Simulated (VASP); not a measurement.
These are PBE GGA, VASP's PBE PAW potentials (set 64) (plane waves; VASP) values and carry that method's errors.

A VASP calculation is set up with these files.

INCAR:
```
ISIF=2   ! forces and stress, cell fixed
SIGMA=0.1
PREC=Accurate
EDIFF=1E-6
LASPH=T
LMAXMIX=4
NELM=100   ! most electronic steps
ENCUT=300   ! plane-wave cut-off (eV)
ISMEAR=-1   ! Fermi-Dirac
LWAVE=F
LREAL=F
GGA=PE   ! PBE
SYSTEM=ZrSe2
LCHARG=F
ALGO=Normal
```

### KPOINTS
```
Automatic mesh
0
Gamma
6 6 1
0.5 0.5 0
```

### POSCAR
```
ZrSe2
34.199740
  0.1130523799   0.0000000000   0.0000000000
 -0.0565261900   0.0979062414   0.0000000000
  0.0000000000   0.0000000000   0.5000000000
Zr Se
1 2
direct
  0.0000000000   0.0000000000   0.5000000000
  0.3333330000   0.6666670000   0.5906400000
  0.6666670000   0.3333330000   0.4093600000
```

POTCAR, in this order: Zr_sv Se (PBE.64 set). Program: vasp_std.

Output

OSZICAR:
```
       N       E                     dE             d eps       ncg     rms          rms(c)
DAV:   1     0.128878146579E+03    0.12888E+03   -0.88459E+03   488   0.773E+02
DAV:   2    -0.781189137040E+01   -0.13669E+03   -0.13392E+03   504   0.215E+02
DAV:   3    -0.211518665047E+02   -0.13340E+02   -0.13173E+02   768   0.599E+01
DAV:   4    -0.213842033967E+02   -0.23234E+00   -0.23225E+00   504   0.826E+00
DAV:   5    -0.213996061218E+02   -0.15403E-01   -0.15402E-01   672   0.129E+00    0.127E+01
DAV:   6    -0.196356547376E+02    0.17640E+01   -0.82848E+00   472   0.146E+01    0.510E+00
DAV:   7    -0.195815631411E+02    0.54092E-01   -0.50792E-01   496   0.416E+00    0.208E+00
DAV:   8    -0.195802672893E+02    0.12959E-02   -0.81359E-02   552   0.169E+00    0.477E-01
DAV:   9    -0.195797636465E+02    0.50364E-03   -0.68355E-03   576   0.638E-01    0.194E-01
DAV:  10    -0.195791746790E+02    0.58897E-03   -0.11872E-03   616   0.230E-01    0.742E-02
DAV:  11    -0.195790250235E+02    0.14966E-03   -0.10550E-04   480   0.541E-02    0.271E-02
DAV:  12    -0.195788853498E+02    0.13967E-03   -0.29720E-04   536   0.665E-02    0.228E-02
DAV:  13    -0.195789784927E+02   -0.93143E-04   -0.78471E-05   480   0.402E-02    0.138E-02
DAV:  14    -0.195790013158E+02   -0.22823E-04   -0.21970E-05   520   0.176E-02    0.105E-02
DAV:  15    -0.195790803907E+02   -0.79075E-04   -0.79969E-06   496   0.117E-02    0.363E-03
DAV:  16    -0.195791036257E+02   -0.23235E-04   -0.32598E-06   432   0.589E-03    0.372E-03
DAV:  17    -0.195791628645E+02   -0.59239E-04   -0.46787E-06   392   0.638E-03    0.104E-03
DAV:  18    -0.195791798675E+02   -0.17003E-04   -0.13500E-06   408   0.312E-03    0.418E-04
DAV:  19    -0.195791852618E+02   -0.53944E-05   -0.38275E-07   376   0.168E-03    0.253E-04
DAV:  20    -0.195791862498E+02   -0.98793E-06   -0.70327E-08   336   0.768E-04
   1 F= -.19579186E+02 E0= -.19578426E+02  d E =-.151990E-02
```

OUTCAR:
```
------------------------ aborting loop because EDIFF is reached ----------------------------------------
  FORCE on cell =-STRESS in cart. coord.  units (eV):
  Direction    XX          YY          ZZ          XY          YZ          ZX
  --------------------------------------------------------------------------------------
  Total       -1.0592373     -1.0592375      0.0207409      0.0000000      0.0000000      0.0000000
  in kB       -7.6661151     -7.6661164      0.1501098      0.0000000      0.0000000      0.0000000
  external PRESSURE =      -5.0607072 kB  Pullay stress =       0.0000000 kB
  volume of cell :      221.37
      direct lattice vectors                 reciprocal lattice vectors
     3.866362000  0.000000000  0.000000000     0.258641069  0.149326478  0.000000000
    -1.933181000  3.348368000  0.000000000     0.000000000  0.298652956  0.000000000
     0.000000000  0.000000000 17.099870000     0.000000000  0.000000000  0.058479977
  FREE ENERGIE OF THE ION-ELECTRON SYSTEM (eV)
  ---------------------------------------------------
  free  energy   TOTEN  =       -19.5791862498 eV

  energy  without entropy=      -19.5776663466  energy(sigma->0) =      -19.57842630
```
(Selected blocks of OUTCAR.)

At this cut-off the stress carries a Pulay error, which pulls relaxed volumes low. The cell holds a wide vacuum, so values per volume refer to the whole cell.

The cell is a sheet with vacuum, built from a generated structure.
